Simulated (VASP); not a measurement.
All values below come from PBE GGA, VASP's PBE PAW potentials (set 64) (plane waves; VASP).

VASP ran on this input.

### KPOINTS
```
Automatic mesh
0
Gamma
1 1 1
0 0 0
```

POSCAR:
```
C62Ge
14.293110
  0.5000000111   0.0000000000   0.0000000000
  0.0000000000   0.5000000111   0.0000000000
  0.0000000000   0.0000000000   0.5000000111
C Ge
62 1
direct
  0.4971108268   0.0001944479   0.0002783113
  0.6202597523   0.1296261875   0.1296925773
  0.7468469913   0.2529358754   0.0048378245
  0.8702047488   0.3795012646   0.1296977385
  0.7469071435   0.0046916010   0.2529510321
  0.8702276950   0.1296111032   0.3795447827
  0.9941975493   0.0055900643   0.0056822891
  0.1185650250   0.1266426533   0.1266819901
  0.2451847992   0.2496350583   0.9980905435
  0.3677005195   0.3736812246   0.1209265705
  0.4998943152   0.4998685962   0.9994805003
  0.6260894967   0.6319784169   0.1210217917
  0.7501932982   0.7545811320   0.9981396611
  0.8731127952   0.8812101807   0.1267114433
  0.2451226758   0.9979950533   0.2497041159
  0.3676420046   0.1208097996   0.3736962828
  0.4811201350   0.2457018771   0.2458274612
  0.7543263187   0.5186628175   0.2457665204
  0.8790018098   0.6321110708   0.3737281376
  0.4998368500   0.9993514462   0.4999024531
  0.6260542207   0.1209833175   0.6319712730
  0.7543660872   0.2456181858   0.5187094537
  0.8789493305   0.3737416997   0.6320584997
  0.7501919302   0.9980882546   0.7546539873
  0.8730856033   0.1266962843   0.8813087250
  0.9996782338   0.5027534559   0.0002703250
  0.1215151066   0.6267630921   0.1217642746
  0.2501778544   0.7496855544   0.9951823959
  0.3730656718   0.8782611880   0.1217987872
  0.9951476785   0.2528682642   0.2529231423
  0.1228135447   0.3764703579   0.3765189573
  0.2442902151   0.5026415335   0.2443523378
  0.3688548395   0.6308197319   0.3576900587
  0.4971919768   0.7554203272   0.2444271874
  0.6233443135   0.8769558442   0.3765590228
  0.9996556867   0.0002051475   0.5029019489
  0.1214712213   0.1217110872   0.6268296976
  0.2442407033   0.2442261256   0.5027112608
  0.3689411356   0.3576724289   0.6306983745
  0.6421548576   0.6306789015   0.6306508139
  0.7556101878   0.7555552266   0.5027544985
  0.8780903547   0.8783534557   0.6268123389
  0.2501510590   0.9951139552   0.7498431996
  0.3730912750   0.1217626106   0.8783218245
  0.4971912035   0.2443742604   0.7554359181
  0.6233387123   0.3765227321   0.8769945493
  0.7555431878   0.5026862838   0.7555335805
  0.8780794422   0.6267177489   0.8783772956
  0.0018048458   0.7546855386   0.2496636798
  0.1235663930   0.8762217047   0.3736344197
  0.0005311246   0.4999529096   0.4999304249
  0.1281631681   0.6234846038   0.6235765387
  0.2530536136   0.7467387247   0.4969661141
  0.3763788305   0.8716289209   0.6235691730
  0.0017614341   0.2495864144   0.7547229478
  0.1236292686   0.3735581475   0.8762510319
  0.2530928341   0.4968588214   0.7468540989
  0.3763948176   0.6234495130   0.8717309354
  0.5030227290   0.7467228248   0.7468572409
  0.6261814582   0.8761357291   0.8762238570
  0.0047034189   0.7497063997   0.7498457243
  0.1290433826   0.8707769636   0.8709166420
  0.5615492978   0.4382798583   0.4382514155
```

### INCAR
```
SYSTEM = C62Ge
PREC = Normal
ENCUT = 400
EDIFF = 1E-6
NELM = 100
ALGO = Fast
LREAL = Auto
LASPH = .TRUE.
ISMEAR = 0
SIGMA = 0.05
GGA = PE
LMAXMIX = 4
LWAVE = .FALSE.
LCHARG = .FALSE.
NELMIN = 4
ISYM = 0
NELECT = 254.0
ISPIN = 2
NUPDOWN = 2
MAGMOM = 63*0.0317
LORBIT = 11
LHYPERFINE = .TRUE.
```

POTCAR, in this order: C Ge (PBE.64 set). Program: vasp_gam. Read from the step before: WAVECAR.

The resulting files:

OUTCAR:
```
 ion  position               nearest neighbor table
   1  0.497  0.000  0.000-  29 1.52  44 1.52  60 1.56   2 1.58
   2  0.620  0.130  0.130-  17 1.54   3 1.55   5 1.55   1 1.58
   3  0.747  0.253  0.005-   2 1.55   4 1.55  46 1.55  25 1.55
   4  0.870  0.380  0.130-  18 1.54   3 1.55  30 1.55  26 1.58
   5  0.747  0.005  0.253-   6 1.55   2 1.55  35 1.55  14 1.55
   6  0.870  0.130  0.380-  22 1.54  30 1.55   5 1.55  36 1.58
   7  0.994  0.006  0.006-   8 1.51  14 1.51  25 1.51  62 1.67
   8  0.119  0.127  0.127-   7 1.51  30 1.55   9 1.56  15 1.56
   9  0.245  0.250  0.998-  56 1.52  10 1.52  44 1.55   8 1.56
  10  0.368  0.374  0.121-  17 1.51   9 1.52  32 1.55  11 1.57
  11  0.500  0.500  0.999-  46 1.52  58 1.55  10 1.57  12 1.57
  12  0.626  0.632  0.121-  18 1.51  13 1.52  34 1.55  11 1.57
  13  0.750  0.755  0.998-  60 1.52  12 1.52  48 1.55  14 1.56
  14  0.873  0.881  0.127-   7 1.51   5 1.55  13 1.56  49 1.56
  15  0.245  0.998  0.250-  50 1.52  16 1.52  29 1.55   8 1.56
  16  0.368  0.121  0.374-  17 1.51  15 1.52  38 1.55  20 1.57
  17  0.481  0.246  0.246-  16 1.51  10 1.51   2 1.54  63 2.03
  18  0.754  0.519  0.246-  19 1.51  12 1.51   4 1.54  63 2.03
  19  0.879  0.632  0.374-  18 1.51  49 1.52  41 1.55  51 1.57
  20  0.500  0.999  0.500-  35 1.52  54 1.55  16 1.57  21 1.57
  21  0.626  0.121  0.632-  22 1.51  24 1.53  45 1.55  20 1.57
  22  0.754  0.246  0.519-  23 1.51  21 1.51   6 1.54  63 2.03
  23  0.879  0.374  0.632-  22 1.51  55 1.53  47 1.55  51 1.57
  24  0.750  0.998  0.755-  60 1.52  21 1.53  42 1.55  25 1.56
  25  0.873  0.127  0.881-   7 1.51   3 1.55  55 1.56  24 1.56
  26  1.000  0.503  0.000-  27 1.52  48 1.52  56 1.56   4 1.58
  27  0.122  0.627  0.122-  26 1.52  32 1.52  49 1.55  28 1.56
  28  0.250  0.750  0.995-  62 1.51  58 1.55  29 1.56  27 1.56
  29  0.373  0.878  0.122-   1 1.52  34 1.52  15 1.55  28 1.56
  30  0.995  0.253  0.253-   6 1.55   4 1.55  31 1.55   8 1.55
  31  0.123  0.376  0.377-  51 1.52  30 1.55  32 1.57  38 1.57
  32  0.244  0.503  0.244-  33 1.51  27 1.52  10 1.55  31 1.57
  33  0.369  0.631  0.358-  32 1.51  34 1.51  53 1.54  63 2.03
  34  0.497  0.755  0.244-  33 1.51  29 1.52  12 1.55  35 1.57
  35  0.623  0.877  0.377-  20 1.52   5 1.55  34 1.57  41 1.57
  36  1.000  0.000  0.503-  37 1.52  42 1.52  50 1.56   6 1.58
  37  0.121  0.122  0.627-  36 1.52  38 1.52  55 1.55  43 1.56
  38  0.244  0.244  0.503-  39 1.51  37 1.52  16 1.55  31 1.57
  39  0.369  0.358  0.631-  38 1.51  45 1.51  57 1.54  63 2.03
  40  0.642  0.631  0.631-  41 1.51  47 1.51  59 1.54  63 2.03
  41  0.756  0.756  0.503-  40 1.51  42 1.52  19 1.55  35 1.57
  42  0.878  0.878  0.627-  36 1.52  41 1.52  24 1.55  61 1.56
  43  0.250  0.995  0.750-  62 1.51  54 1.55  44 1.56  37 1.56
  44  0.373  0.122  0.878-   1 1.52  45 1.53   9 1.55  43 1.56
  45  0.497  0.244  0.755-  39 1.51  44 1.53  21 1.55  46 1.57
  46  0.623  0.377  0.877-  11 1.52   3 1.55  47 1.57  45 1.57
  47  0.756  0.503  0.756-  40 1.51  48 1.52  23 1.55  46 1.57
  48  0.878  0.627  0.878-  26 1.52  47 1.52  13 1.55  61 1.56
  49  0.002  0.755  0.250-  50 1.52  19 1.52  27 1.55  14 1.56
  50  0.124  0.876  0.374-  15 1.52  49 1.52  36 1.56  53 1.58
  51  0.001  0.500  0.500-  31 1.52  52 1.55  19 1.57  23 1.57
  52  0.128  0.623  0.624-  53 1.55  51 1.55  57 1.55  61 1.55
  53  0.253  0.747  0.497-  33 1.54  52 1.55  54 1.55  50 1.58
  54  0.376  0.872  0.624-  53 1.55  59 1.55  20 1.55  43 1.55
  55  0.002  0.250  0.755-  56 1.52  23 1.53  37 1.55  25 1.56
  56  0.124  0.374  0.876-   9 1.52  55 1.52  26 1.56  57 1.58
  57  0.253  0.497  0.747-  39 1.54  58 1.55  52 1.55  56 1.58
  58  0.376  0.623  0.872-  57 1.55  59 1.55  11 1.55  28 1.55
  59  0.503  0.747  0.747-  40 1.54  58 1.55  54 1.55  60 1.58
  60  0.626  0.876  0.876-  13 1.52  24 1.52   1 1.56  59 1.58
  61  0.005  0.750  0.750-  62 1.51  52 1.55  48 1.56  42 1.56
  62  0.129  0.871  0.871-  61 1.51  28 1.51  43 1.51   7 1.67
  63  0.562  0.438  0.438-  40 2.03  17 2.03  39 2.03  18 2.03  33 2.03  22 2.03
 Subroutine IBZKPT returns following result:
 Found      1 irreducible k-points:

 Following reciprocal coordinates:
            Coordinates               Weight
  0.000000  0.000000  0.000000      1.000000
   k-points           NKPTS =      1   k-points in BZ     NKDIM =      1   number of bands    NBANDS=    160
   number of dos      NEDOS =    301   number of ions     NIONS =     63
   total plane-waves  NPLWV =  46656
   dimension x,y,z NGX =    36 NGY =   36 NGZ =   36
   dimension x,y,z NGXF=    72 NGYF=   72 NGZF=   72
...
```

### OSZICAR
```
       N       E                     dE             d eps       ncg     rms          rms(c)
DAV:   1    -0.531122981196E+03   -0.53112E+03   -0.10216E-03   904   0.110E-01    0.263E-01
RMM:   2    -0.531121972135E+03    0.10091E-02   -0.59834E-03   703   0.128E-01    0.198E-01
RMM:   3    -0.531122607972E+03   -0.63584E-03   -0.11567E-03   676   0.800E-02    0.186E-01
RMM:   4    -0.531122364319E+03    0.24365E-03   -0.45938E-04   692   0.380E-02    0.188E-02
RMM:   5    -0.531122373668E+03   -0.93491E-05   -0.71522E-05   732   0.182E-02    0.690E-03
RMM:   6    -0.531122374491E+03   -0.82307E-06   -0.83097E-06   599   0.613E-03
   1 F= -.53112237E+03 E0= -.53110833E+03  d E =-.280873E-01  mag=     2.0000
```

OUTCAR:
```
------------------------ aborting loop because EDIFF is reached ----------------------------------------
  FORCE on cell =-STRESS in cart. coord.  units (eV):
  Direction    XX          YY          ZZ          XY          YZ          ZX
  --------------------------------------------------------------------------------------
  Total       43.0558157     42.8648838     42.7099327     13.1516312    -12.9444602     13.0802959
  in kB      188.9958002    188.1576944    187.4775284     57.7297869    -56.8203987     57.4166570
  external PRESSURE =     188.2103410 kB  Pullay stress =       0.0000000 kB
  volume of cell :      365.00
      direct lattice vectors                 reciprocal lattice vectors
     7.146555159  0.000000000  0.000000000     0.139927556  0.000000000  0.000000000
     0.000000000  7.146555159  0.000000000     0.000000000  0.139927556  0.000000000
     0.000000000  0.000000000  7.146555159     0.000000000  0.000000000  0.139927556
 POSITION                                       TOTAL-FORCE (eV/Angst)
 -----------------------------------------------------------------------------------
      3.55263      0.00139      0.00199        -0.001251      0.000102      0.001058
      4.43272      0.92638      0.92686        -0.001257     -0.007448     -0.005324
      5.33738      1.80762      0.03457         0.007382     -0.003273     -0.011873
      6.21897      2.71213      0.92689         0.005818     -0.000593     -0.007483
      5.33781      0.03353      1.80773        -0.005408      0.005881      0.003597
      6.21913      0.92627      2.71244         0.000478     -0.002527     -0.003948
      7.10509      0.03995      0.04061         0.001591     -0.000695     -0.005806
      0.84733      0.90506      0.90534        -0.006178     -0.003197      0.005503
      1.75223      1.78403      7.13291         0.001161      0.002647     -0.003015
      2.62779      2.67053      0.86421         0.003052     -0.003412      0.000855
      3.57252      3.57234      7.14284         0.002934      0.000274     -0.007126
      4.47438      4.51647      0.86489        -0.003789      0.005570     -0.003912
      5.36130      5.39266      7.13326        -0.001882      0.003785     -0.007098
      6.23975      6.29762      0.90555         0.004111      0.006345      0.004487
      1.75178      7.13223      1.78452         0.004299     -0.000523      0.001580
      2.62737      0.86337      2.67064         0.008034      0.005802      0.000172
      3.43835      1.75592      1.75682         0.006392     -0.003122      0.004556
      5.39083      3.70665      1.75638        -0.004206     -0.002981      0.007183
      6.28183      4.51742      2.67087        -0.006116     -0.006418      0.001673
      3.57211      7.14192      3.57258         0.010931      0.000279      0.004853
      4.47413      0.86461      4.51642        -0.001563     -0.005699      0.011348
      5.39112      1.75532      3.70699        -0.007431      0.001775     -0.010967
      6.28146      2.67097      4.51704        -0.004749     -0.000121      0.003716
      5.36129      7.13289      5.39318        -0.001580     -0.007884      0.007917
      6.23955      0.90544      6.29832         0.001581     -0.002184     -0.001870
      7.14426      3.59296      0.00193        -0.002719      0.002923      0.001330
      0.86841      4.47920      0.87020        -0.008639     -0.004446     -0.000344
      1.78791      5.35767      7.11213        -0.004277      0.000330      0.000606
      2.66613      6.27654      0.87044         0.000549      0.010647     -0.001356
      7.11188      1.80714      1.80753        -0.005922      0.007147      0.005947
      0.87769      2.69047      2.69081        -0.006453     -0.002374      0.001078
      1.74583      3.59216      1.74628         0.007561     -0.003019      0.003291
      2.63604      4.50819      2.55625         0.014119     -0.010685      0.009610
      3.55321      5.39865      1.74681         0.006423      0.000852     -0.004184
      4.45476      6.26721      2.69110         0.001148      0.008863     -0.000674
      7.14409      0.00147      3.59402         0.000761     -0.002702     -0.001655
      0.86810      0.86981      4.47967        -0.002774     -0.001257     -0.000896
      1.74548      1.74538      3.59265         0.009587      0.014930      0.004462
      2.63666      2.55613      4.50732         0.006749      0.004833     -0.001918
      4.58920      4.50718      4.50698        -0.006019     -0.001082     -0.000700
      5.40001      5.39962      3.59296        -0.009141     -0.004228      0.002910
      6.27532      6.27720      4.47955        -0.001259      0.001018     -0.002263
      1.78772      7.11164      5.35880        -0.000919     -0.010186     -0.012160
      2.66632      0.87018      6.27698         0.001581     -0.003207      0.007149
      3.55320      1.74643      5.39876         0.001815     -0.007377      0.007005
      4.45472      2.69084      6.26749        -0.001368     -0.004703      0.008255
      5.39953      3.59248      5.39946         0.004680     -0.000682      0.002189
      6.27524      4.47887      6.27737        -0.000968     -0.003599      0.002917
      0.01290      5.39340      1.78424         0.002884      0.000998      0.005811
      0.88307      6.26197      2.67020         0.001850     -0.004518     -0.000753
      0.00380      3.57294      3.57278        -0.004076     -0.006889      0.006474
      0.91593      4.45577      4.45642        -0.000282     -0.001627     -0.002176
      1.80846      5.33661      3.55160        -0.003387      0.006507      0.004045
      2.68981      6.22914      4.45637        -0.002779      0.002417     -0.005766
      0.01259      1.78368      5.39367         0.008453      0.008419      0.003392
      0.88352      2.66965      6.26218        -0.006501      0.009329     -0.004685
      1.80874      3.55083      5.33743        -0.010188     -0.005658     -0.009054
      2.68993      4.45552      6.22987         0.003239     -0.006102     -0.003556
      3.59488      5.33650      5.33746         0.002422      0.008194     -0.006107
      4.47504      6.26135      6.26198        -0.008998      0.006871     -0.002869
      0.03361      5.35782      5.35881         0.012734      0.000116     -0.011294
      0.92222      6.22306      6.22405        -0.010015      0.007002     -0.005102
      4.01314      3.13219      3.13199        -0.002223      0.000560      0.010965
 -----------------------------------------------------------------------------------
    total drift:                                0.008250     -0.018091     -0.004617
  FREE ENERGIE OF THE ION-ELECTRON SYSTEM (eV)
  ---------------------------------------------------
  free  energy   TOTEN  =      -531.1223744908 eV

  energy  without entropy=     -531.0942872302  energy(sigma->0) =     -531.10833086

 total charge

# of ion       s       p       d       tot
------------------------------------------
    1        0.835   1.778   0.000   2.613
    2        0.833   1.745   0.000   2.577
    3        0.830   1.764   0.000   2.594
    4        0.833   1.745   0.000   2.578
    5        0.830   1.764   0.000   2.594
    6        0.833   1.745   0.000   2.578
    7        0.835   1.776   0.000   2.611
    8        0.831   1.769   0.000   2.600
    9        0.831   1.787   0.000   2.618
   10        0.831   1.777   0.000   2.608
   11        0.826   1.762   0.000   2.588
   12        0.831   1.776   0.000   2.607
   13        0.831   1.786   0.000   2.617
   14        0.831   1.769   0.000   2.600
   15        0.831   1.787   0.000   2.618
   16        0.831   1.777   0.000   2.608
   17        0.835   1.794   0.000   2.629
   18        0.835   1.793   0.000   2.628
   19        0.831   1.777   0.000   2.608
   20        0.826   1.762   0.000   2.588
   21        0.831   1.776   0.000   2.607
...
```
(Selected blocks of OUTCAR.)

**OUTCAR**
```
 val. band max:       13.6163658622   @ k =   0.0000   0.0000   0.0000

 cond. band min:      11.2918413809   @ k =   0.0000   0.0000   0.0000


 Fermi energy:        13.7636513611

 spin component 1

 k-point     1 :       0.0000    0.0000    0.0000
  band No.  band energies     occupation
      1     -11.8292      1.00000
      2      -9.6820      1.00000
      3      -9.6761      1.00000
      4      -9.6613      1.00000
      5      -9.6605      1.00000
      6      -9.4376      1.00000
      7      -9.0956      1.00000
      8      -7.6168      1.00000
      9      -7.4981      1.00000
     10      -7.4918      1.00000
     11      -7.4850      1.00000
     12      -7.4830      1.00000
     13      -7.4729      1.00000
     14      -7.4724      1.00000
     15      -7.4043      1.00000
     16      -7.2301      1.00000
     17      -7.2251      1.00000
     18      -7.0421      1.00000
     19      -6.6190      1.00000
     20      -6.0777      1.00000
     21      -6.0752      1.00000
     22      -5.8622      1.00000
     23      -4.9736      1.00000
     24      -3.7312      1.00000
     25      -3.7067      1.00000
     26      -3.6743      1.00000
     27      -3.6718      1.00000
     28      -3.2700      1.00000
     29      -3.2002      1.00000
     30      -3.1979      1.00000
     31      -3.1071      1.00000
     32      -3.1063      1.00000
     33      -2.8071      1.00000
     34      -2.6469      1.00000
     35      -2.4383      1.00000
     36      -2.4372      1.00000
     37      -2.4275      1.00000
     38      -2.4219      1.00000
     39      -2.4201      1.00000
     40      -2.1816      1.00000
     41      -2.1742      1.00000
     42      -2.1689      1.00000
     43      -2.1627      1.00000
     44      -0.7588      1.00000
     45      -0.4854      1.00000
     46       0.7637      1.00000
     47       0.7645      1.00000
     48       0.7751      1.00000
     49       0.8051      1.00000
...
```

At this cut-off the stress carries a Pulay error, which pulls relaxed volumes low. The cell is charged, with a uniform compensating background.  The supercell is sampled at Γ alone, which is coarse: total energies, pressure and levels can be off, energies of defects by several tenths of an eV.

The cell is a supercell with a defect, built from C (diamond): Ge_C-vac_C, charge -2.
